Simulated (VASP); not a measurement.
# LaSi2Pt2 (P1) in VASP: single point with PBE

Aim: the single point of LaSi2Pt2 with PBE.

All numbers are computed with VASP 6.6.1; they aren't measurements. Logs are shortened: lines on timing, memory, paths and dates and some standing lists are left out, and cuts for length are marked.

**1. The cell of the first run**

The typed cell holds 5 atoms: a = 4.370 Å, b = 4.561 Å, c = 5.961 Å, α = 66.90°, β = 66.57°, γ = 91.73°.

**2. Single point, PBE**

File INCAR:

```
SYSTEM = LaSi2Pt2
  PREC = Accurate
  ENCUT = 500
  EDIFF = 1E-6
  ISMEAR = -1
  SIGMA = 0.1
  LREAL = .FALSE.
  LASPH = .TRUE.
  NELM = 200
  ALGO = Normal
  ISIF = 2
  LWAVE = .FALSE.
  LCHARG = .FALSE.
  GGA = PE
  NBANDS = 28
  GGA_COMPAT = .FALSE.
  LMAXMIX = 6
```

File KPOINTS:

```
Automatic mesh
0
Gamma
  5 5 4
  0.5 0.5 0.5
```

File POSCAR:

```
LaSi2Pt2
1.0
   -0.0680370000      4.3675300000     -0.1125410000
    4.5598360000     -0.0680370000     -0.0566080000
    2.3107870000      2.2787470000     -5.0004910000
Si Pt La
2 2 1
Direct
    0.3556270000      0.3118200000      0.2837520000
    0.5945810000      0.6004760000      0.7793850000
    0.7442240000      0.2317370000      0.5239190000
    0.2586500000      0.7298230000      0.5006790000
    0.9977300000      0.9681450000      0.0178300000
```

Potentials or basis: VASP PAW PBE potentials, release 64 (Si, Pt, La).

The run is started by

```sh
$ cat potpaw_PBE.64/Si/POTCAR potpaw_PBE.64/Pt/POTCAR potpaw_PBE.64/La/POTCAR > POTCAR
$ mpirun -np 1 vasp_std > vasp.out
```

OUTCAR:

```text
SYSTEM = LaSi2Pt2
   PREC = Accurate
   ENCUT = 500
   EDIFF = 1E-6
   ISMEAR = -1
   LREAL = .FALSE.
   LASPH = .TRUE.
   NELM = 200
   ISIF = 2
   GGA = PE

 ion  position               nearest neighbor table
   1  0.356  0.312  0.284-   4 2.39   3 2.41   2 2.49   3 2.57   4 2.65   5 3.34   5 3.39   5 3.40

   2  0.595  0.600  0.779-   1 2.49   4 2.55   3 2.59   4 2.61   3 2.62   5 3.24   5 3.29   5 3.41

   3  0.744  0.232  0.524-   1 2.41   1 2.57   2 2.59   2 2.62   4 3.07   4 3.15   4 3.16   5 3.18
                             4 3.26   5 3.28   5 3.35   5 3.47
   4  0.259  0.730  0.501-   1 2.39   2 2.55   2 2.61   1 2.65   3 3.07   5 3.14   3 3.15   3 3.16
                             3 3.26   5 3.32   5 3.38   5 3.45
   5  0.998  0.968  0.018-   4 3.14   3 3.18   2 3.24   3 3.28   2 3.29   4 3.32   1 3.34   3 3.35
                             4 3.38   1 3.39   1 3.40   2 3.41   4 3.45   3 3.47

  LATTYP: Found a triclinic cell.
 ALAT       =     5.8235619037
 B/A-ratio  =     1.0236552778
 C/A-ratio  =     1.1007878773
 COS(alpha) =     0.0080282788
 COS(beta)  =     0.5357453397
 COS(gamma) =     0.7252913328

  Lattice vectors:

 A1 = (   2.3788240000,  -2.0887830000,  -4.8879500000)
 A2 = (   2.3107870000,   2.2787470000,  -5.0004910000)
 A3 = (   4.6278730000,  -4.4355670000,   0.0559330000)

Analysis of symmetry for initial positions (statically):
=====================================================================
 Subroutine PRICEL returns:
 Original cell was already a primitive cell.

 Routine SETGRP: Setting up the symmetry group for a
 triclinic supercell.

 Subroutine GETGRP returns: Found  1 space group operations
 (whereof  1 operations were pure point group operations)
 out of a pool of  2 trial point group operations.

The static configuration has the point symmetry C_1 .

Analysis of symmetry for dynamics (positions and initial velocities):
=====================================================================
 Subroutine PRICEL returns:
 Original cell was already a primitive cell.

 Routine SETGRP: Setting up the symmetry group for a
 triclinic supercell.

 Subroutine GETGRP returns: Found  1 space group operations
 (whereof  1 operations were pure point group operations)
 out of a pool of  2 trial point group operations.

The dynamic configuration has the point symmetry C_1 .

 Subroutine INISYM returns: Found  1 space group operations
 (whereof  1 operations are pure point group operations),
 and found     1 'primitive' translations

[... 99 lines left out ...]
   NELM   =    200;   NELMIN=  2; NELMDL= -5     # of ELM steps
   EDIFF  = 0.1E-05   stopping-criterion for ELM
   LREAL  =      F    real-space projection
   EDIFFG = 0.1E-04   stopping-criterion for IOM
   NSW    =      0    number of steps for IOM
   IBRION =     -1    ionic relax: 0-MD 1-quasi-New 2-CG
   NFREE  =      0    steps in history (QN), initial steepest desc. (CG)
   ISIF   =      2    stress and relaxation
   ISYM   =      2    0-nonsym 1-usesym 2-fastsym
   POTIM  = 0.5000    time-step for ionic-motion
   TEBEG  =    0.0;   TEEND  =   0.0 temperature during run
   PSTRESS=    0.0 pullay stress
   NELECT =      39.0000    total number of electrons
   NUPDOWN=      -1.0000    fix difference up-down
   EMIN   =  10.00;   EMAX   =-10.00  energy-range for DOS
   EFERMI =   0.00;   METHOD = LEGACY
   ISMEAR =    -1;   SIGMA  =   0.10  broadening in eV -4-tet -1-fermi 0-gaus
   EFERMI_NEDOS =   21; number of points for ismear=-14 and -15
   IALGO  =     38    algorithm
   IMIX   =      4    mixing-type and parameters
     AMIX     =   0.40;   BMIX     =  1.00
     AMIX_MAG =   1.60;   BMIX_MAG =  1.00
  volume/ion in A,a.u.               =      19.56       131.99
  Fermi-wavevector in a.u.,A,eV,Ry     =   1.205008  2.277135 19.756266  1.452045
  Thomas-Fermi vector in A             =   2.340717
   LORBIT       =      0    0 simple, 1 ext, 2 COOP (PROOUT), +10 PAW based schemes
   GGA     = PE    functional components
   LHFCALC =     F    Hartree Fock is set to
   AEXX    =    0.0000 exact exchange contribution
   IVDW    =     0    specifies the selected vdW correction
   LEPSILON=     F    determine dielectric tensor
   LRPA    =     F    only Hartree local field effects (RPA)
 non-spin polarized calculation
  energy-cutoff  :      500.00
  volume of cell :       97.80
 maximum number of plane-waves:      2506
   NGX = 15   NGY = 17   NGZ = 21

 number of electron      39.0000001 magnetization

 Free energy of the ion-electron system (eV)
  ---------------------------------------------------
  ext. energy  EPLUGINS =         0.00000000
  ---------------------------------------------------
  free energy    TOTEN  =       -32.77654130 eV

  energy without entropy =      -32.68396101  energy(sigma->0) =      -32.73025115

 E-fermi :   9.1643     XC(G=0): -11.2009

 val. band max:        9.1040665290   @ k =  -0.1000   0.5000   0.1250
 cond. band min:       9.1768410857   @ k =   0.3000  -0.3000   0.3750
 fundamental gap:      0.0727745567
 Fermi energy:         9.1642678307

 k-point     1 :       0.1000    0.1000    0.1250
  band No.  band energies     occupation
      1     -23.3290      2.00000
      2      -7.1373      2.00000
      3      -7.0705      2.00000
      4      -7.0195      2.00000
      5      -1.3312      2.00000
      6       1.4258      2.00000
[... 733 lines left out ...]
     27      11.5536      0.00000
     28      11.6716      0.00000

 [... further k-points ...]

------------------------ aborting loop because EDIFF is reached ----------------------------------------

  FORCE on cell =-STRESS in cart. coord.  units (eV):
  Direction    XX          YY          ZZ          XY          YZ          ZX
  --------------------------------------------------------------------------------------
  -------------------------------------------------------------------------------------
  Total       -4.8562224     -2.4079474     -1.8994133     -0.1027841      2.0065988      1.2189304
  in kB      -79.5591192    -39.4492184    -31.1179424     -1.6839043     32.8739550     19.9696438
  external PRESSURE =     -50.0420933 kB  Pullay stress =       0.0000000 kB

 VOLUME and BASIS-vectors are now :
 -----------------------------------------------------------------------------
  energy-cutoff  :      500.00
  volume of cell :       97.80
      direct lattice vectors                 reciprocal lattice vectors
    -0.068037000  4.367530000 -0.112541000     0.004797904  0.231816327  0.107856947
     4.559836000 -0.068037000 -0.056608000     0.220698565  0.006138076  0.104784610
     2.310787000  2.278747000 -5.000491000    -0.002606397 -0.005286742 -0.203594002

 POSITION                                       TOTAL-FORCE (eV/Angst)
 -----------------------------------------------------------------------------------
      2.05334      2.17860     -1.47657         0.766842      0.347268      0.335827
      4.49861      4.33202     -3.99821        -0.159329      0.428162      0.668790
      2.21671      4.42853     -2.71673         0.146183     -0.407295     -0.267687
      4.46724      2.22093     -2.57406        -0.712203     -0.130683     -0.670576
      4.38790      4.33238     -0.25625        -0.041494     -0.237452     -0.066354
 -----------------------------------------------------------------------------------
    total drift:                               -0.000280      0.000079      0.000037

  FREE ENERGIE OF THE ION-ELECTRON SYSTEM (eV)
  ---------------------------------------------------
  free  energy   TOTEN  =       -32.7765412953 eV

  energy  without entropy=      -32.6839610114  energy(sigma->0) =      -32.73025115
```

stdout:

```text
POSCAR found type information on POSCAR SiPtLa
 POSCAR found :  3 types and       5 ions
 scaLAPACK will be used
 LDA part: xc-table for (Slater+PW92), standard interpolation
 POSCAR, INCAR and KPOINTS ok, starting setup
 FFT: planning ... GRIDC
 FFT: planning ... GRID_SOFT
 FFT: planning ... GRID
 WAVECAR not read
 entering main loop
```

Wall time 1.9 min (1 thread of Intel Xeon (Emerald Rapids), shared host); peak memory 0.33 GiB.

Results:

```yaml
Free_energy: -32.7765 eV
Pressure: -5.0 GPa
Largest_force: 0.987 eV/Å
Band_gap_on_the_k_mesh: zero (an odd number of electrons rules out a gap without spin polarisation)
```

Forces on the atoms (eV/Å):
```
Si   0.767  0.347  0.336
Si  -0.159  0.428  0.669
Pt   0.146 -0.407 -0.268
Pt  -0.712 -0.131 -0.671
La  -0.041 -0.237 -0.066
```

Levels at points of the mesh, in eV from the Fermi level:
```csv
k point,band 17,band 18,band 19,band 20,band 21,band 22
"(0.10, 0.10, 0.12)",-2.03,-1.39,-1.00,-0.56,0.61,1.28
```

Caveat: the cell stands under tension; spin-orbit coupling is left out, which moves the levels of the heavy elements.

The gap in the log of VASP goes by the Fermi energy; the results here count the filled bands.